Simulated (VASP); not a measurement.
OSZICAR of a VASP run on NiSi₂:

OSZICAR:
```
       N       E                     dE             d eps       ncg     rms          rms(c)
DAV:   1    -0.852346277681E+02   -0.85235E+02   -0.15052E-03  2032   0.696E-01    0.103E-01
DAV:   2    -0.852361213579E+02   -0.14936E-02   -0.14165E-02  1912   0.251E+00    0.359E-01
DAV:   3    -0.852342778635E+02    0.18435E-02   -0.62799E-03  1736   0.179E+00    0.275E-02
DAV:   4    -0.852342780504E+02   -0.18687E-06   -0.30313E-04  1704   0.207E-01    0.213E-02
DAV:   5    -0.852342765171E+02    0.15333E-05   -0.39547E-05  1538   0.914E-02    0.549E-03
DAV:   6    -0.852342769921E+02   -0.47501E-06   -0.84997E-06  1176   0.348E-02
   1 F= -.85234277E+02 E0= -.85235231E+02  d E =0.286311E-02
```

**Question.** Which electronic solver shows in the log?

**Answer.** It is blocked Davidson (ALGO = Normal, or the opening steps of other solvers). The INCAR had ALGO = Normal.

**Question.** How was spin treated?

**Answer.** Without spin polarisation: there is no mag entry.

**Question.** Can the final energy be trusted as converged?

**Answer.** The run converged. It stopped with EDIFF = 1E-6, NELM = 100 (PBE GGA, plane waves, VASP's PBE PAW potentials (set 64)).

The cell is a thin slab with vacuum, built from NiSi2 (fluorite): (111) face. The run is not spin-polarised, so no magnetic state was tried.
